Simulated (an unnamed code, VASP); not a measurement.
# Cross-check of Be2Si between VASP and the unnamed code, part 2 of 2

Wanted: the spread between two codes on one cell, functional and k mesh. The cell is generated by rule, not measured, and may not be a known phase. The cell is taken from a series of runs on this material, whose earlier steps may have relaxed, scaled, displaced or heated it; both programs get it as it stands.

VASP 6.6.1 and the unnamed code.

So far: Set-up; the unnamed code: zone-centre phonons, PBEsol; VASP: zone-centre phonons, PBEsol.

## 3. VASP: zone-centre phonons, PBEsol (continued)

Level of this step: PBEsol; plane waves and PAW (Si, Be); invented cell (VASP).

Numbers of over 12 decimals in the logs are rounded to 6 here.

Parts of OUTCAR (step 3):

```text
ion  position               nearest neighbor table
   1  0.750  0.250  0.790-   5 2.21   4 2.31   6 2.31   6 2.31   4 2.31   3 2.55   3 2.55   3 2.55
                             3 2.55
   2  0.250  0.750  0.210-   3 2.21   4 2.31   6 2.31   4 2.31   6 2.31   5 2.55   5 2.55   5 2.55
                             5 2.55
   3  0.250  0.750  0.768-   2 2.21   4 2.25   6 2.25   4 2.25   6 2.25   1 2.55   1 2.55   1 2.55
                             1 2.55
   4  0.250  0.250  0.500-   3 2.25   5 2.25   3 2.25   5 2.25   2 2.31   1 2.31   1 2.31   2 2.31

  LATTYP: Found a base centered orthorhombic cell.
 ALAT       =     5.0985751466
 B/A-ratio  =     1.0000450843
 C/A-ratio  =     0.9818547275

 Subroutine GETGRP returns: Found  8 space group operations
 (whereof  4 operations were pure point group operations)

The static configuration has the point symmetry C_2h.
 The point group associated with its full space group is D_2h.

 Found    155 irreducible k-points:

   k-points           NKPTS =    155   k-points in BZ     NKDIM =    155   number of bands    NBANDS=     14

   dimension x,y,z NGX =    30 NGY =   30 NGZ =   40
   dimension x,y,z NGXF=    60 NGYF=   60 NGZF=   80

   ENCUT  =  600.0 eV  44.10 Ry    6.64 a.u.   7.20  7.20 10.00*2*pi/ulx,y,z

   NELECT =      16.0000    total number of electrons

 k-points in reciprocal lattice and weights: Automatic mesh
   0.00000000  0.00000000  0.00000000       0.001
   0.10000000 -0.00000000  0.00000000       0.005
   0.20000000 -0.00000000  0.00000000       0.005
   0.30000000  0.00000000  0.00000000       0.005
   0.40000000  0.00000000  0.00000000       0.005
   0.50000000  0.00000000  0.00000000       0.003
   0.10000000  0.10000000  0.00000000       0.003
   0.20000000  0.10000000  0.00000000       0.005
   0.30000000  0.10000000  0.00000000       0.005
[...]
-----------------------------------------------------------------------------------
    total drift:                                0.000000      0.000000      0.000000

 Eigenvectors and eigenvalues of the dynamical matrix
 ----------------------------------------------------

   1 f  =   17.199499 THz   108.067637 2PiTHz  573.713521 cm-1    71.131379 meV
             X         Y         Z           dx          dy          dz
      2.549288 -1.274701  3.954905     0.000000   -0.000000    0.294545
      2.549288  1.274701  1.051155     0.000000   -0.000000   -0.294545
      2.549288  1.274701  3.846768     0.000000   -0.000000    0.642840
      1.274644  0.000000  2.503030     0.000000    0.000000   -0.000000
      2.549288 -1.274701  1.159292     0.000000    0.000000   -0.642840
      3.823931  0.000000  2.503030    -0.000000   -0.000000   -0.000000

   2 f  =   17.000679 THz   106.818417 2PiTHz  567.081616 cm-1    70.309128 meV
             X         Y         Z           dx          dy          dz
      2.549288 -1.274701  3.954905     0.000000    0.000000   -0.101795
      2.549288  1.274701  1.051155     0.000000   -0.000000   -0.101795
      2.549288  1.274701  3.846768     0.000000   -0.000000   -0.395502
      1.274644  0.000000  2.503030     0.000000    0.000000    0.577249
      2.549288 -1.274701  1.159292     0.000000    0.000000   -0.395502
      3.823931  0.000000  2.503030    -0.000000   -0.000000    0.577249

   3 f  =   15.766828 THz    99.065903 2PiTHz  525.924775 cm-1    65.206332 meV
             X         Y         Z           dx          dy          dz
      2.549288 -1.274701  3.954905     0.000000    0.000000    0.429320
      2.549288  1.274701  1.051155    -0.000000    0.000000    0.429320
      2.549288  1.274701  3.846768    -0.000000    0.000000   -0.495930
      1.274644  0.000000  2.503030    -0.000000    0.000000   -0.264078
      2.549288 -1.274701  1.159292     0.000000    0.000000   -0.495930
      3.823931  0.000000  2.503030    -0.000000   -0.000000   -0.264078

   4 f  =   15.315181 THz    96.228122 2PiTHz  510.859459 cm-1    63.338472 meV
             X         Y         Z           dx          dy          dz
      2.549288 -1.274701  3.954905     0.263431   -0.000000   -0.000000
      2.549288  1.274701  1.051155    -0.263431    0.000000   -0.000000
      2.549288  1.274701  3.846768    -0.361735    0.000000    0.000000
      1.274644  0.000000  2.503030    -0.000000    0.547496   -0.000000
      2.549288 -1.274701  1.159292     0.361735   -0.000000    0.000000
      3.823931  0.000000  2.503030     0.000000   -0.547496    0.000000

   5 f  =   15.313888 THz    96.219999 2PiTHz  510.816335 cm-1    63.333125 meV
             X         Y         Z           dx          dy          dz
      2.549288 -1.274701  3.954905     0.000000    0.263405   -0.000000
      2.549288  1.274701  1.051155    -0.000000   -0.263405    0.000000
      2.549288  1.274701  3.846768    -0.000000   -0.361711    0.000000
      1.274644  0.000000  2.503030     0.547524    0.000000    0.000000
      2.549288 -1.274701  1.159292     0.000000    0.361711    0.000000
      3.823931  0.000000  2.503030    -0.547524   -0.000000   -0.000000

   6 f  =   15.298328 THz    96.122230 2PiTHz  510.297295 cm-1    63.268773 meV
             X         Y         Z           dx          dy          dz
      2.549288 -1.274701  3.954905    -0.000000    0.000000   -0.000000
      2.549288  1.274701  1.051155     0.000000   -0.000000   -0.000000
      2.549288  1.274701  3.846768     0.000000   -0.000000   -0.000000
      1.274644  0.000000  2.503030     0.000000   -0.000000   -0.707107
      2.549288 -1.274701  1.159292    -0.000000    0.000000   -0.000000
      3.823931  0.000000  2.503030    -0.000000    0.000000    0.707107

   7 f  =   13.907466 THz    87.383188 2PiTHz  463.903142 cm-1    57.516633 meV
             X         Y         Z           dx          dy          dz
      2.549288 -1.274701  3.954905    -0.000000    0.233367   -0.000000
      2.549288  1.274701  1.051155    -0.000000    0.233367   -0.000000
      2.549288  1.274701  3.846768    -0.000000    0.218796    0.000000
      1.274644  0.000000  2.503030     0.000000   -0.630609    0.000000
      2.549288 -1.274701  1.159292    -0.000000    0.218796    0.000000
      3.823931  0.000000  2.503030     0.000000   -0.630609    0.000000

   8 f  =   13.906618 THz    87.377859 2PiTHz  463.874852 cm-1    57.513126 meV
             X         Y         Z           dx          dy          dz
      2.549288 -1.274701  3.954905     0.233317    0.000000   -0.000000
      2.549288  1.274701  1.051155     0.233317    0.000000    0.000000
      2.549288  1.274701  3.846768     0.218873    0.000000   -0.000000
      1.274644  0.000000  2.503030    -0.630601   -0.000000   -0.000000
      2.549288 -1.274701  1.159292     0.218873    0.000000    0.000000
      3.823931  0.000000  2.503030    -0.630601   -0.000000    0.000000

   9 f  =    9.118867 THz    57.295531 2PiTHz  304.172661 cm-1    37.712586 meV
             X         Y         Z           dx          dy          dz
      2.549288 -1.274701  3.954905     0.000000   -0.000000    0.642840
      2.549288  1.274701  1.051155    -0.000000   -0.000000   -0.642840
      2.549288  1.274701  3.846768    -0.000000    0.000000   -0.294545
      1.274644  0.000000  2.503030    -0.000000    0.000000   -0.000000
      2.549288 -1.274701  1.159292     0.000000    0.000000    0.294545
      3.823931  0.000000  2.503030     0.000000    0.000000    0.000000

  10 f  =    7.401544 THz    46.505273 2PiTHz  246.888934 cm-1    30.610313 meV
             X         Y         Z           dx          dy          dz
      2.549288 -1.274701  3.954905     0.375683   -0.000000    0.000000
      2.549288  1.274701  1.051155     0.375683   -0.000000   -0.000000
      2.549288  1.274701  3.846768    -0.595225    0.000000   -0.000000
      1.274644  0.000000  2.503030    -0.067595    0.000000   -0.000000
      2.549288 -1.274701  1.159292    -0.595225    0.000000    0.000000
      3.823931  0.000000  2.503030    -0.067595    0.000000   -0.000000

  11 f  =    7.396057 THz    46.470794 2PiTHz  246.705892 cm-1    30.587619 meV
             X         Y         Z           dx          dy          dz
      2.549288 -1.274701  3.954905     0.000000    0.375655    0.000000
      2.549288  1.274701  1.051155     0.000000    0.375655   -0.000000
      2.549288  1.274701  3.846768    -0.000000   -0.595253   -0.000000
      1.274644  0.000000  2.503030    -0.000000   -0.067512    0.000000
      2.549288 -1.274701  1.159292    -0.000000   -0.595253    0.000000
      3.823931  0.000000  2.503030    -0.000000   -0.067512   -0.000000

  12 f  =    6.023439 THz    37.846383 2PiTHz  200.920298 cm-1    24.910931 meV
             X         Y         Z           dx          dy          dz
      2.549288 -1.274701  3.954905     0.427520    0.000000   -0.000000
      2.549288  1.274701  1.051155    -0.427520   -0.000000   -0.000000
      2.549288  1.274701  3.846768     0.542185    0.000000   -0.000000
      1.274644  0.000000  2.503030     0.000000    0.152522   -0.000000
      2.549288 -1.274701  1.159292    -0.542185   -0.000000   -0.000000
      3.823931  0.000000  2.503030    -0.000000   -0.152522   -0.000000

  13 f  =    6.021227 THz    37.832485 2PiTHz  200.846514 cm-1    24.901783 meV
             X         Y         Z           dx          dy          dz
      2.549288 -1.274701  3.954905    -0.000000    0.427883    0.000000
      2.549288  1.274701  1.051155     0.000000   -0.427883    0.000000
      2.549288  1.274701  3.846768    -0.000000    0.541987    0.000000
      1.274644  0.000000  2.503030     0.152206   -0.000000    0.000000
      2.549288 -1.274701  1.159292     0.000000   -0.541987    0.000000
      3.823931  0.000000  2.503030    -0.152206    0.000000    0.000000
    [... 43 further lines ...]
      2.549288 -1.274701  1.159292    -0.000000    0.274618    0.000000
      3.823931  0.000000  2.503030     0.420774   -0.000000    0.000000

 ELASTIC MODULI CONTR FROM IONIC RELAXATION (kBar)
 Direction    XX          YY          ZZ          XY          YZ          ZX
 --------------------------------------------------------------------------------
 XX         -67.2495    -65.8328     -9.2605      0.0000      0.0000      0.0000
 YY         -65.8328    -64.4725    -11.9375      0.0000      0.0000      0.0000
 ZZ          -9.2605    -11.9375   -311.0330      0.0000     -0.0000      0.0000
 XY           0.0000      0.0000      0.0000     -0.2551      0.0000      0.0000
 YZ           0.0000      0.0000     -0.0000      0.0000   -595.6202     -0.0000
 ZX           0.0000      0.0000      0.0000      0.0000     -0.0000   -553.9258
 --------------------------------------------------------------------------------
```

## 4. Side by side

Known differences besides the potentials themselves: fixed occupations in the unnamed code, narrow Gaussian smearing in VASP; the cutoff is 420 eV in the unnamed code and 600 eV in VASP; the unnamed code makes its cores anew for this functional, VASP keeps those of its PBE data sets. Total energies have different zeros and are not compared.

Zone-centre modes by rising frequency (cm⁻¹; imaginary ones negative):

| program | modes |
| --- | --- |
| unnamed code | -199.9, -199.8, -83.3, -81.8, 0.0, 0.0, 0.0, 149.7, 149.8, 295.2, 440.0, 440.0, 494.6, 494.6, 517.2, 519.0, 533.0, 549.3 |
| VASP | -74.6, -74.5, -1.0, -0.1, -0.1, 200.8, 200.9, 246.7, 246.9, 304.2, 463.9, 463.9, 510.3, 510.8, 510.9, 525.9, 567.1, 573.7 |

The two lists differ in the order or number of single and degenerate modes, so they aren't paired one by one; the r.m.s. figure in the results sets the two lists side by side in order.

## 5. Results

- r.m.s. difference of the optical zone-centre modes, each program's sorted by frequency (zone-centre phonons, PBEsol): 120 cm⁻¹

**Reading.** The r.m.s. difference of the optical zone-centre modes, each program's sorted by frequency is 120 cm⁻¹ (zone-centre phonons, PBEsol). What causes the difference of the zone-centre phonons, PBEsol pair stays open here. How closely two codes agree says nothing of how well the functional describes the real material.

Wall times of the underlying runs (DFPT phonons, PBEsol, Be2Si, 6 atoms, k-mesh 10×10×8), on shared hosts:

| program | cutoff | hardware | wall time |
| --- | --- | --- | --- |
| VASP | 600 eV | 2 MPI ranks of Intel Xeon 6975P-C (Granite Rapids) | not given |
| unnamed code | 420 eV | 8 threads of Arm Neoverse V2 | 20 s |

[Lines on the potential files, build, host, timing and source positions are cut from VASP's logs without a mark.]

[Logs are printed without paths, hosts, clocks, repeated set-up lines and the standing remarks that a program may print on its own settings, such as how far it seeks lower states.]

[Hosts, paths, dates, database ids (printed as entryN), source tags and the programs' standing remarks are cut or masked in the printed files.]

[VASP runs that did not converge can be left out without a line of their own.]
